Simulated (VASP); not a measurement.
**CaCd2As2 (space group P-3m1): computed properties**

The numbers are results of r2SCAN meta-GGA, VASP's PBE PAW potentials (set 64) (plane waves; VASP), not measurements.

```
Quantity                                                                                                           Result
---------------------------------------------  --------------------------------------------------------------------------
space group                                                                                                   P-3m1 (164)
cell                                           a = 4.405 Å, b = 4.405 Å, c = 7.181 Å, α = 90.00°, β = 90.00°, γ = 120.00°
volume per atom                                                                                             24.13 Å³/atom
band gap (over mesh and band path)                                                                                0.78 eV
smallest direct gap (over mesh and band path)                                                                     0.78 eV
band-edge character                                                                                        direct, Γ to Γ
density                                                                                                        5.71 g/cm³
```

CaCd$_{2}$As$_{2}$ is modelled in the trigonal space group P-3m1 (No. 164), Pearson symbol hP5. Lattice parameters: a = 4.405 Å, b = 4.405 Å, c = 7.181 Å, α = 90.00°, β = 90.00°, γ = 120.00°. Ca on 1a is coordinated by 6 As at 3.058 Å and 6 Cd at 3.660 Å. Cd on 2d is surrounded by 3 As at 2.709 Å and 1 As at 2.852 Å and 3 Cd at 3.185 Å and 3 Ca at 3.660 Å. As on 2d sees 3 Cd at 2.709 Å and 1 Cd at 2.852 Å and 3 Ca at 3.058 Å. (Neighbours: up to the widest gap in distance over summed covalent radii, below 1.35, at either atom; far metal-metal contacts left out.)

The structure comes from a computed database's CaCd2As2 entry (P-3m1); how it stands against other phases isn't given here. It was relaxed first. Symmetry was kept, so distortions that lower it aren't found.
